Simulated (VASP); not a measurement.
Tl (relaxed from the bcc structure, space group Im-3m): computed properties

Calculation: PBEsol GGA, VASP's PBE PAW potentials (set 64) (plane waves; VASP 6.6.1).

For Tl, the space group is Im-3m (229), the cell comes out as a = b = c = 3.847 Å, α = β = γ = 90.00° and the volume per atom is 28.46 Å³/atom. The band gap (over mesh and band path) comes out as none (metal, semimetal or under 0.01 eV). The density is 11.93 g/cm³. The C11 is 22.6 GPa and the C12 is 44.5 GPa. The C44 comes out as -6.3 GPa. With C11 below C12 and C44 negative, the bcc cell fails the Born stability criteria as computed (static lattice, 15×15×15 k-mesh, tetrahedron method); both C44 and the tetragonal shear constant (C11 − C12)/2 are so small that their signs are uncertain on this one mesh, so the instability isn't established.

```cif
data_Tl2
_chemical_formula_sum 'Tl2'
_space_group_name_H-M_alt 'Im-3m'
_space_group_IT_number 229
_space_group_name_Hall '-I 4 2 3'
_cell_length_a 3.84662
_cell_length_b 3.84662
_cell_length_c 3.84662
_cell_angle_alpha 90.000
_cell_angle_beta 90.000
_cell_angle_gamma 90.000
loop_
_atom_site_label
_atom_site_type_symbol
_atom_site_symmetry_multiplicity
_atom_site_Wyckoff_symbol
_atom_site_fract_x
_atom_site_fract_y
_atom_site_fract_z
_atom_site_occupancy
Tl1 Tl 2 a 0.00000 0.00000 0.00000 1
```
(The calculation used a cell of 1 atom; values per cell refer to that cell.)

Finite-difference elastic constants of metals are sensitive to mesh and smearing; shear constants can be off by tens of GPa. Unless said otherwise, spin-orbit coupling is left out, though it shifts the bands of the heavy elements here.

The structure was generated: Tl was put into the bcc type (Im-3m), which need not be its known phase. It was relaxed first. Symmetry was kept, so distortions that lower it aren't found.
